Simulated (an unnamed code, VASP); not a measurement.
**SnI2: VASP beside the unnamed code**

Aim: how closely do two programs agree when they are given the same cell, functional and k mesh? The cell is generated by rule, not measured, and may not be a known phase. The cell is taken from a series of runs on this material, whose earlier steps may have relaxed, scaled, displaced or heated it; both programs get it as it stands.

Main program and level: unnamed code; plane waves, with VASP 6.6.1 beside it; r2SCAN.

The structure was built from a prototype and need not be the compound's stable phase.

**1. The starting structure**

The structure is orthorhombic, space group Pmmn (No. 59). Conventional cell: a = 4.436 Å, b = 8.144 Å, c = 7.514 Å, α = 90.00°, β = 90.00°, γ = 90.00°. Nearest to Sn lie 6 I at 3.19 to 3.24 Å. Nearest to I lie 3 Sn at 3.19 to 3.24 Å. Farther neighbours and most contacts between anions are not listed.

**2. The unnamed code: relaxation of cell and atoms, r2SCAN**

The unnamed code runs on its default PAW (the set named soft_2) files.

The relaxed volume is the usual yardstick between codes: in a stiff, nearly cubic crystal its relative difference is about their pressure difference at one cell divided by the bulk modulus.

File input.yaml:

```yaml
crystal:
  lattice:
    - [4.4364607966, 0.0, 0.0]
    - [0.0, 8.143639189, 0.0]
    - [0.0, 0.0, 7.5139482688]
  atoms:
    - { symbol: Sn, position: [0.0, 0.0, 0.583313167] }
    - { symbol: Sn, position: [0.5, 0.5, 0.416686833] }
    - { symbol: I, position: [0.5, 0.2498226571, 0.7438257796] }
    - { symbol: I, position: [0.0, 0.7498226571, 0.2561742204] }
    - { symbol: I, position: [0.5, 0.7501773429, 0.7438257796] }
    - { symbol: I, position: [0.0, 0.2501773429, 0.2561742204] }
kpoints:
  mp_grid: { grid: [6, 4, 4] }
hamiltonian:
  xc: r2scan
scf:
  occupations: { method: fixed }
output:
  forces: true
  stress: true
  eigenvalues: true
relax:
  adjacent_minimum: "off"
  f_tol: 0.001
  max_steps: 60
  cell: { stress_tol: 0.01 }
```

Run with:

```
$ dft run input.yaml --threads 4 --pin off --max-ram 7168MiB --backend cpu --events-out ev --progress --plain --runs-dir out
```

Numbers of over 12 decimals in the logs are rounded to 6 here.

Log:

```text
Engine: dft, aarch64-unknown-linux-gnu
Pseudopotentials: kind: paw
Pseudopotential: Sn, paw, valence charge 14, recommended cutoff 500 eV (meta_gga), Sn.paw
Pseudopotential: I, paw, valence charge 17, recommended cutoff 500 eV (meta_gga), I.paw
Functional definition: r2SCAN
  parameter k0 = 0.174
  parameter k1 = 0.065
  parameter a1 = 4.9479
  exchange = r2scan_x(k0 = k0, k1 = k1, a1 = a1)
  correlation = r2scan_c
Crystal: 6 atoms, lattice volume = 271.471 Å³
Basis set: ecut = 500 eV, 6863 PW (Γ), exchange–correlation on 144×240×240 points (64 copies of the dense FFT grid, shifted against one another)
Bands: 58, of which v1, the nominal top of the filled ones, is band 48 counted from 1 (47 counted from 0)
Symmetry: 8 space group operations
Space group: Pmmn (ITA 59), of the structure as read, at distance tolerance 6.5e-5 Å
k-points: 36 of 96
Non-local potential: Sn, projectors of the file, l = 0: 2, l = 1: 2, l = 2: 2, l = 3: 2
Non-local potential: I, projectors of the file, l = 0: 2, l = 1: 2, l = 2: 2, l = 3: 2
PAW form: soft (Blöchl's): semilocal exchange-correlation on the pseudo side does not see the compensation charge
PAW frozen core: Sn, regenerated for the run's functional (the file was generated under x = pbe(κ = 0.804, μ = 0.219515), c = pbe(β = 0.066725))
PAW frozen core: I, regenerated for the run's functional (the file was generated under x = pbe(κ = 0.804, μ = 0.219515), c = pbe(β = 0.066725))
PAW one-centre angular grid: Sn, 590 points (default); XC on 249 of its mesh's 2787 points in the sphere
PAW one-centre angular grid: I, 590 points (default); XC on 160 Gauss nodes
Initial density: superposition of atomic densities (neutral atoms: chi_scale 0, normalization atom), corrected by the library's trained network
Initial wavefunctions: pseudopotential atomic-orbital guess
Functional: x = r2scan, c = r2scan; τ floored in thin density (d = 2e-4 eV/Å³)
SCF iter   1: F=—  HF=-42192.062574 eV  |F-HF|=—  |Δ(HF+E_count)|=         —  Δρ=2.81e-3  dr2=3.15e-2  dr2_τ=3.27e-3  ethr=1.77e-3  ⟨swp⟩=5.1  Hψ=6833  notcnv=0  defer=285
preconditioner: auto → Resta (q_TF=auto, 2.294 Å⁻¹)  ε∞=3.1  [insulator: Δε(μ)=1.813 eV  Ē_g=9.333 eV  n_scr=58 (ndim 8)  ℏωp=13.5 eV  f_vac=0.200  ε∞_Penn≈3.1]
SCF iter   2: F=—  HF=-42192.077813 eV  |F-HF|=—  |Δ(HF+E_count)|=   1.52e-2  Δρ=1.38e-3  dr2=7.08e-3  dr2_τ=7.60e-5  ethr=3.29e-5  ⟨swp⟩=2.9  Hψ=3547  notcnv=0  defer=288
SCF iter   3: F=—  HF=-42192.078012 eV  |F-HF|=—  |Δ(HF+E_count)|=   1.98e-4  Δρ=3.99e-4  dr2=3.17e-4  dr2_τ=2.82e-5  ethr=7.38e-6  ⟨swp⟩=3.0  Hψ=3812  notcnv=0  defer=288
SCF iter   4: F=—  HF=-42192.078001 eV  |F-HF|=—  |Δ(HF+E_count)|=   1.09e-5  Δρ=1.54e-4  dr2=5.79e-5  dr2_τ=1.26e-6  ethr=3.31e-7  ⟨swp⟩=2.0  Hψ=3672  notcnv=0  defer=288
SCF iter   5: F=—  HF=-42192.078023 eV  |F-HF|=—  |Δ(HF+E_count)|=   2.25e-5  Δρ=3.17e-5  dr2=5.97e-6  dr2_τ=1.40e-7  ethr=6.03e-8  ⟨swp⟩=2.0  Hψ=2775  notcnv=0  defer=263
SCF iter   6: F=—  HF=-42192.078026 eV  |F-HF|=—  |Δ(HF+E_count)|=   2.72e-6  Δρ=1.17e-5  dr2=6.77e-7  dr2_τ=9.86e-9  ethr=6.22e-9  ⟨swp⟩=2.5  Hψ=2987  notcnv=0  defer=269
SCF iter   7: F=-42192.078027 eV  HF=-42192.078027 eV  |F-HF|=5.03e-8  |Δ(HF+E_count)|=   7.54e-7  Δρ=4.07e-6  dr2=8.65e-8  dr2_τ=1.36e-9  ethr=1.04e-10  ⟨swp⟩=16.9  Hψ=13213  notcnv=0
SCF 1 converged in 7 iterations: F = -42192.078027 eV  dr2 = 8.65e-8
  greatest PAW one-centre occupation: 0.999 electrons in one spin orbital (limit 2), on the I atom at site 5 (counted from 0), in its partial waves of l = 2
relax step   1: F+E_penalty+E_count = -42192.07802675 eV  Δ(F+E_penalty+E_count) = +0.000e0 eV  max|allowed force component| = 4.428e-3 eV/Å  Δτ_max = 0.0000 Å  P = +0.002 GPa  Ω = 271.471 Å³  (7 SCF iters, dr2 threshold 1.00e-7 eV, accepted)
[...]
relax step   7: F+E_penalty+E_count = -42192.07857564 eV  Δ(F+E_penalty+E_count) = -5.411e-6 eV  max|allowed force component| = 6.434e-4 eV/Å  Δτ_max = 0.0006 Å  P = +0.003 GPa  Ω = 271.272 Å³  energy of the carried Pulay correction = +1.882e-5 eV  (8 SCF iters, accepted)
[...]
relax step   8: F+E_penalty+E_count = -42192.07856407 eV  Δ(F+E_penalty+E_count) = +1.157e-5 eV  max|allowed force component| = 6.474e-4 eV/Å  Δτ_max = 0.0000 Å  P = +0.003 GPa  Ω = 271.272 Å³  stress off target by 4.69e-3 GPa  SCF on the basis re-selected at this cell (its energy is not comparable with the rows above)  (7 SCF iters)
basis re-selected at this cell: Δ(F+E_penalty+E_count) = +1.157e-5 eV, ΔP = -0.000 GPa vs the last step (what re-selecting the basis moved, of the pressure what is left beyond the Pulay correction that the steps carried, after the strain that the cell walked since its last selection, with what the two solves' SCF thresholds leave and, on support functions, any second-order correction that the steps lacked; it is no m [...]
SCF converged after 7 iterations
Free energy (F): -42192.078564 eV
Harris-Foulkes:  -42192.078564 eV  (|F-HF|=7.28e-12)
Internal energy: -42192.078564 eV  (E = F + TS)
E sigma→0 (E₀):  -42192.078564 eV
Fermi energy:    4.024368 eV
--- Per-component energies (eV) ---
  E_band       = -2020.647640
  E_kinetic    = 1119.986496
  E_local      = -11708.549033  (includes V_loc(G=0)·N_el)
  E_nonlocal   = -431.057987
  E_hartree    = 6068.471826
  E_xc         = -1233.537978
  E_vxc        = -767.221099  (∫ρ·V_xc dr)
  E_paw        = -27660.448191  (= ΣΔE_a)
  E_vpaw       = -2416.933729  (= ΣTr[D̂ρ^β])
  E_aug_tail   = -0.000119  (compensation charges beyond the density's cutoff)
  E_vtau       = 46.184136  (kinetic-family band-sum trace: ∫τ·v_τ [+ j·A + Jᵃ·Aᵃ] dr)
  E_ewald      = -8348.706430
  E_core_change = 1.762852  (= ΣΔE_core)
  E_smearing   = -0.000000  (= −TS)
  E_closure    = 0.000000  (closes the sum)
  Σ components = -42192.078564   (vs F -42192.078564, Δ=0.00e0)
--- Forces (eV/Å), atoms counted from 1 ---
  atom   1  Sn     0.00000000    -0.00000000     0.00030476
  atom   2  Sn     0.00000000     0.00000000    -0.00030476
  atom   3  I      0.00000000     0.00064744     0.00036586
  atom   4  I      0.00000000     0.00064744    -0.00036586
  atom   5  I     -0.00000000    -0.00064744     0.00036586
  atom   6  I     -0.00000000    -0.00064744    -0.00036586
  max |Σ_I F_I| component: 2.17e-19 eV/Å
--- Stress (GPa, compression-positive) ---
        0.002004       0.000000       0.000000
        0.000000       0.004693      -0.000000
        0.000000      -0.000000       0.003562
  P = ⅓ Tr σ = 0.0034 GPa (0.034 kbar)
--- Band table (eV; the first three rows and the last of 36) ---
  k-point 0: bands = [... 44 lower, 3.0922, 3.2498, 3.2673, 3.3312, 5.8353, 6.8389, 7.1809, 7.6208, ... 6 higher]
  k-point 1: bands = [... 44 lower, 3.1862, 3.2050, 3.2085, 3.3404, 5.8217, 6.8272, 7.2277, 7.7365, ... 6 higher]
  k-point 2: bands = [... 44 lower, 3.1152, 3.1548, 3.3046, 3.5137, 5.8114, 6.8177, 7.2763, 7.6790, ... 6 higher]
  k-point 35: bands = [... 44 lower, 2.6691, 2.6691, 3.3807, 3.3807, 6.7461, 6.7461, 7.4444, 7.4444, ... 6 higher]
--- Relaxed structure (7 steps of the walk, 6 accepted, 1 SCFs on fresh bases) ---
  F+E_penalty+E_count = -42192.07856407 eV   max|allowed force component| = 6.474e-4 eV/Å   (the final SCF, on the basis selected at the relaxed cell)
  cell:  # Å, volume = 271.2716 Å³
    - [4.399596, 0.0, 0.0]
    - [0.0, 8.155923, 0.0]
    - [0.0, 0.0, 7.559940]
  atoms:
    - { symbol: Sn, position: [0, 0.0, 0.583127] }
    - { symbol: Sn, position: [0.5, 0.500000, 0.416873] }
    - { symbol: I, position: [0.5, 0.249400, 0.744069] }
    - { symbol: I, position: [0, 0.749400, 0.255931] }
    - { symbol: I, position: [0.5, 0.750600, 0.744069] }
    - { symbol: I, position: [0, 0.250600, 0.255931] }
```

The job ended after 2.6 min (4 threads of Arm Neoverse V1, shared host; peak memory 1.5 GiB).

**3. VASP: relaxation of cell and atoms, r2SCAN**

The same cell, functional and mesh now go to VASP, with its own data sets.

Lines of VASP's logs that name or quote its potential files are left out.

File INCAR:

```
SYSTEM = SnI2
PREC = Accurate
ENCUT = 550
EDIFF = 1E-07
NELM = 120
ISMEAR = 0
SIGMA = 0.01
LREAL = .FALSE.
ALGO = Normal
METAGGA = R2SCAN
LASPH = .TRUE.
NBANDS = 34
LORBIT = 11
LWAVE = .FALSE.
LCHARG = .FALSE.
ISIF = 3
IBRION = 2
NSW = 80
EDIFFG = -0.005
GGA_COMPAT = .FALSE.
NELMIN = 4
EFERMI = MIDGAP
LMIXTAU = .TRUE.
KPAR = 2
```

File POSCAR:

```
SnI2
1.0
    4.4364610000      0.0000000000      0.0000000000
    0.0000000000      8.1436390000      0.0000000000
    0.0000000000      0.0000000000      7.5139480000
Sn I
2 4
Direct
    0.0000000000      0.0000000000      0.5833131930
    0.4999998873      0.5000000614      0.4166868070
    0.4999998873      0.2498227144      0.7438257491
    0.0000000000      0.7498226530      0.2561742509
    0.4999998873      0.7501774084      0.7438257491
    0.0000000000      0.2501773470      0.2561742509
```

File KPOINTS:

```
Automatic mesh
0
Gamma
6 4 4
0 0 0
```

The projector-augmented-wave data sets are Sn_d and I (PBE family, release 64).

Run with:

```
$ mpirun -np 2 vasp_std
```

Log:

```text
[banner, memory and clock lines left out]
running    2 mpi-ranks, on    1 nodes
 distrk:  each k-point on    1 cores,    2 groups
 distr:  one band on    1 cores,    1 groups

 POSCAR found type information on POSCAR SnI
 POSCAR found :  2 types and       6 ions
|                                                                             |
|               ----> ADVICE to this user running VASP <----                  |
|                                                                             |
|     You enforced a specific xc type in the INCAR file but a different       |
|     [... a line on the potential file left out ...]
|     I HOPE YOU KNOW WHAT YOU ARE DOING!                                     |
|                                                                             |

 LDA part: xc-table for (None), standard interpolation
 POSCAR, INCAR and KPOINTS ok, starting setup
 FFT: planning ... GRIDC
 FFT: planning ... GRID_SOFT
 FFT: planning ... GRID
 WAVECAR not read
 entering main loop
       N       E                     dE             d eps       ncg     rms          rms(c)
DAV:   1     0.361583278321E+03    0.36158E+03   -0.25293E+04  2488   0.170E+03
DAV:   2    -0.832964902133E+02   -0.44488E+03   -0.43545E+03  2632   0.381E+02
DAV:   3    -0.155720713634E+03   -0.72424E+02   -0.69997E+02  3022   0.159E+02
DAV:   4    -0.159822081696E+03   -0.41014E+01   -0.40775E+01  2678   0.393E+01
DAV:   5    -0.159967177147E+03   -0.14510E+00   -0.14483E+00  3366   0.819E+00    0.576E+00
DAV:   6    -0.155955378813E+03    0.40118E+01   -0.18562E+00  2934   0.143E+01    0.491E+00
DAV:   7    -0.149199003477E+03    0.67564E+01   -0.18279E+00  2448   0.690E+00    0.171E+00
DAV:   8    -0.149633069549E+03   -0.43407E+00   -0.43819E-01  2692   0.386E+00    0.438E-01
DAV:   9    -0.150374796685E+03   -0.74173E+00   -0.32489E-01  2448   0.336E+00    0.775E-01
DAV:  10    -0.150311194660E+03    0.63602E-01   -0.13019E-01  2448   0.249E+00    0.660E-01
DAV:  11    -0.150330507264E+03   -0.19313E-01   -0.47396E-02  2450   0.196E+00    0.440E-01
DAV:  12    -0.150310679038E+03    0.19828E-01   -0.16069E-01  2448   0.276E+00    0.353E-01
DAV:  13    -0.150374656041E+03   -0.63977E-01   -0.44932E-02  2448   0.141E+00    0.181E-01
DAV:  14    -0.150419213256E+03   -0.44557E-01   -0.19730E-02  2448   0.105E+00    0.121E-01
[...]
DAV:  19    -0.150419442755E+03   -0.29378E-03   -0.45479E-05  2448   0.599E-02    0.156E-02
DAV:  20    -0.150419586943E+03   -0.14419E-03   -0.80573E-05  2448   0.772E-02    0.130E-02
DAV:  21    -0.150419589481E+03   -0.25381E-05   -0.12640E-05  2708   0.265E-02    0.126E-02
DAV:  22    -0.150419591107E+03   -0.16254E-05   -0.13570E-06  2452   0.101E-02    0.894E-03
DAV:  23    -0.150419590701E+03    0.40587E-06   -0.44931E-07  2230   0.576E-03    0.673E-03
DAV:  24    -0.150419591193E+03   -0.49208E-06   -0.39007E-07  2160   0.579E-03    0.144E-03
DAV:  25    -0.150419591384E+03   -0.19070E-06   -0.51309E-07  2160   0.503E-03    0.182E-03
DAV:  26    -0.150419591475E+03   -0.91898E-07   -0.27058E-08  1224   0.139E-03
   1 F= -.15041959E+03 E0= -.15041959E+03  d E =-.150420E+03
[... from here on, the cycles between the ionic steps are left out ...]
   2 F= -.15041970E+03 E0= -.15041970E+03  d E =-.112415E-03
   3 F= -.15041996E+03 E0= -.15041996E+03  d E =-.364162E-03
   4 F= -.15042006E+03 E0= -.15042006E+03  d E =-.472575E-03
   5 F= -.15042009E+03 E0= -.15042009E+03  d E =-.496571E-03
   6 F= -.15042021E+03 E0= -.15042021E+03  d E =-.120726E-03
   7 F= -.15042023E+03 E0= -.15042023E+03  d E =-.146291E-03
   8 F= -.15042024E+03 E0= -.15042024E+03  d E =-.148203E-03
   9 F= -.15042024E+03 E0= -.15042024E+03  d E =-.595235E-05
 trial-energy change:   -0.000006  1 .order   -0.000011   -0.000066    0.000043
 step:   1.0873(harm=  1.2348)  dis= 0.00049  next Energy=  -150.420253 (dE=-0.166E-04)
 bond charge predicted
       N       E                     dE             d eps       ncg     rms          rms(c)
DAV:   1    -0.150420378441E+03   -0.13627E-03   -0.50418E-03  3006   0.575E-01    0.722E-02
DAV:   2    -0.150420271674E+03    0.10677E-03   -0.29798E-04  3014   0.171E-01    0.334E-02
DAV:   3    -0.150420246185E+03    0.25490E-04   -0.10250E-04  2936   0.897E-02    0.114E-02
DAV:   4    -0.150420249640E+03   -0.34552E-05   -0.20051E-05  2448   0.322E-02    0.672E-03
DAV:   5    -0.150420248814E+03    0.82571E-06   -0.99982E-06  2448   0.226E-02    0.392E-03
DAV:   6    -0.150420253057E+03   -0.42428E-05   -0.42201E-06  2448   0.138E-02    0.161E-03
DAV:   7    -0.150420253122E+03   -0.65625E-07   -0.26005E-07  1954   0.399E-03
  10 F= -.15042025E+03 E0= -.15042025E+03  d E =-.168732E-04
 curvature:  -0.95 expect dE=-0.470E-05 dE for cont linesearch -0.199E-06
 trial: gam= 0.06651 g(F)=  0.432E-05 g(S)=  0.640E-06 ort = 0.327E-05 (trialstep = 0.186E+01)
 search vector abs. value=  0.562E-05
 reached required accuracy - stopping structural energy minimisation
```

[end of part 1 of 2]

[Lines on the potential files, build, host, timing and source positions are cut from VASP's logs without a mark.]

[Logs are printed without paths, hosts, clocks, repeated set-up lines and the standing remarks that a program may print on its own settings, such as how far it seeks lower states.]

[Hosts, paths, dates, database ids (printed as entryN), source tags and the programs' standing remarks are cut or masked in the printed files.]

[VASP runs that did not converge can be left out without a line of their own.]
